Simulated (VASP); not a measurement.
VASP runs on Au (space group Fm-3m) share one base input (PBE GGA, plane waves, VASP's PBE PAW potentials (set 64)) and change the settings named in each case.

**KPOINTS**
```
Automatic mesh
0
Gamma
13 13 13
0 0 0
```

**POSCAR**
```
Au
1
    0.0000000000     2.1169300000     2.1169300000
    2.1169300000     0.0000000000     2.1169300000
    2.1169300000     2.1169300000     0.0000000000
Au
1
Direct
  0.0000000000   0.0000000000   0.0000000000
```

**INCAR**
```
# general
SYSTEM   =  Au
PREC     =  Accurate
ENCUT    =  300   # plane-wave cut-off (eV)
LREAL    =  .False.
LASPH    =  .True.

# electronic loop
EDIFF    =  1E-6
NELM     =  100   # most electronic steps
ALGO     =  Normal
LMAXMIX  =  6

# smearing
ISMEAR   =  0   # Gaussian
SIGMA    =  0.136   # width (eV)

# functional
GGA      =  PE   # PBE

# ions
ISIF     =  2

# output
LWAVE    =  .False.
LCHARG   =  .False.
```

POTCAR, in this order: Au (PBE.64 set). Program: vasp_std.

```csv
change,E(σ→0) (eV/atom),pressure (GPa),−TS (eV)
base run,-3.2040,-7.27,-0.0038
"GGA removed, POTCAR Au (LDA.64 set)",-4.3046,-18.11,-0.0038
"GGA_COMPAT = .FALSE., LNONCOLLINEAR = .TRUE., LSORBIT = .TRUE., MAGMOM = 0.0 0.0 0.0, program vasp_ncl",-3.4818,[?],-0.0038
KPOINTS 3×3×3 Γ-centred mesh,-3.5256,-12.05,-0.0192
```

Problem. Fill in the missing entries.

Solution. 
- GGA_COMPAT = .FALSE., LNONCOLLINEAR = .TRUE., LSORBIT = .TRUE., MAGMOM = 0.0 0.0 0.0, program vasp_ncl, pressure (GPa): -8.39

Energies of different potentials or functionals have different zeros.  Unless said otherwise, spin-orbit coupling is left out, though it shifts the bands of the heavy elements here. At 300 eV the pressure can carry a Pulay error.

Left out are runs that ran out of time, are held back, or changed the cell or the kind of run, fixed moments of cells without a moment, rows past the twelfth, gaps on odd meshes, pressures of charged cells and columns that move by less than the noise.

The structure comes from a computed database's Au entry; how it stands against other phases isn't given here. The cell was not relaxed at this level, its lattice was scaled by up to 2.5 %.
